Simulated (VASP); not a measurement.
Output of a VASP run:

### OSZICAR
```
       N       E                     dE             d eps       ncg     rms          rms(c)
DAV:   1     0.810485425786E+02    0.81049E+02   -0.82936E+03   280   0.118E+03
DAV:   2    -0.563076862902E+01   -0.86679E+02   -0.83648E+02   340   0.236E+02
DAV:   3    -0.107594558953E+02   -0.51287E+01   -0.51247E+01   352   0.394E+01
DAV:   4    -0.107903720256E+02   -0.30916E-01   -0.30910E-01   364   0.401E+00
DAV:   5    -0.107908221771E+02   -0.45015E-03   -0.45015E-03   370   0.513E-01    0.462E+00
DAV:   6    -0.941704151735E+01    0.13738E+01   -0.33592E+00   280   0.105E+01    0.426E+00
DAV:   7    -0.932315994530E+01    0.93882E-01   -0.44212E-01   292   0.315E+00    0.247E+00
DAV:   8    -0.932899015098E+01   -0.58302E-02   -0.36394E-02   334   0.134E+00    0.526E-01
DAV:   9    -0.933845363487E+01   -0.94635E-02   -0.49998E-02   292   0.101E+00    0.427E-01
DAV:  10    -0.933755552847E+01    0.89811E-03   -0.76639E-03   292   0.472E-01    0.839E-02
DAV:  11    -0.933759925459E+01   -0.43726E-04   -0.91502E-04   376   0.148E-01    0.292E-02
DAV:  12    -0.933780712864E+01   -0.20787E-03   -0.62878E-04   292   0.106E-01    0.298E-02
DAV:  13    -0.933781497702E+01   -0.78484E-05   -0.35501E-05   298   0.323E-02    0.523E-03
DAV:  14    -0.933781656362E+01   -0.15866E-05   -0.28938E-06   294   0.107E-02    0.615E-03
DAV:  15    -0.933781669141E+01   -0.12779E-06   -0.80293E-07   266   0.488E-03
   1 F= -.93378167E+01 E0= -.93378167E+01  d E =-.193229E-14
```

OUTCAR:
```
------------------------ aborting loop because EDIFF is reached ----------------------------------------
  FORCE on cell =-STRESS in cart. coord.  units (eV):
  Direction    XX          YY          ZZ          XY          YZ          ZX
  --------------------------------------------------------------------------------------
  Total       -0.2635926     -0.2635926     -0.2635926      0.0000000      0.0000000      0.0000000
  in kB       -3.9124489     -3.9124489     -3.9124489      0.0000000      0.0000000      0.0000000
  external PRESSURE =      -3.9124489 kB  Pullay stress =       0.0000000 kB
  volume of cell :      107.94
      direct lattice vectors                 reciprocal lattice vectors
     0.000000000  3.779100000  3.779100000    -0.132306634  0.132306634  0.132306634
     3.779100000  0.000000000  3.779100000     0.132306634 -0.132306634  0.132306634
     3.779100000  3.779100000  0.000000000     0.132306634  0.132306634 -0.132306634
  FREE ENERGIE OF THE ION-ELECTRON SYSTEM (eV)
  ---------------------------------------------------
  free  energy   TOTEN  =        -9.3378166914 eV

  energy  without entropy=       -9.3378166914  energy(sigma->0) =       -9.33781669
```
(Selected blocks of OUTCAR.)

**POSCAR**
```
K2S
1
    0.0000000000     3.7791000000     3.7791000000
    3.7791000000     0.0000000000     3.7791000000
    3.7791000000     3.7791000000     0.0000000000
K S
2 1
Direct
  0.2500000000   0.2500000000   0.2500000000
  0.7500000000   0.7500000000   0.7500000000
  0.0000000000   0.0000000000   0.0000000000
```

Question: Write an INCAR and KPOINTS that could have produced this output.

Answer: One answer among several that fit: the input of the run itself, PBE GGA, plane waves, VASP's PBE PAW potentials (set 64).

KPOINTS:
```
K-points
0
gamma
 5 5 5
0 0 0
```

### INCAR
```
NELM = 100   # most electronic steps
SIGMA = 0.05   # width (eV)
LWAVE = .False.
GGA = PE
ISMEAR = 0   # Gaussian
ENCUT = 520   # plane-wave cut-off (eV)
LASPH = .True.
ALGO = Normal   # blocked Davidson
ISIF = 2   # forces and stress, cell fixed
EDIFF = 1E-6
PREC = Accurate
LREAL = .False.
SYSTEM = K2S
LCHARG = .False.
```

POTCAR, in this order: K_pv S (PBE.64 set). Program: vasp_std.

The compound is K2S in the antifluorite structure. The cell was not relaxed at this level. The run is one of a series of settings (ENCUT = 520, POTCAR K_pv S (PBE.64 set) against the base run), some of them coarse on purpose.
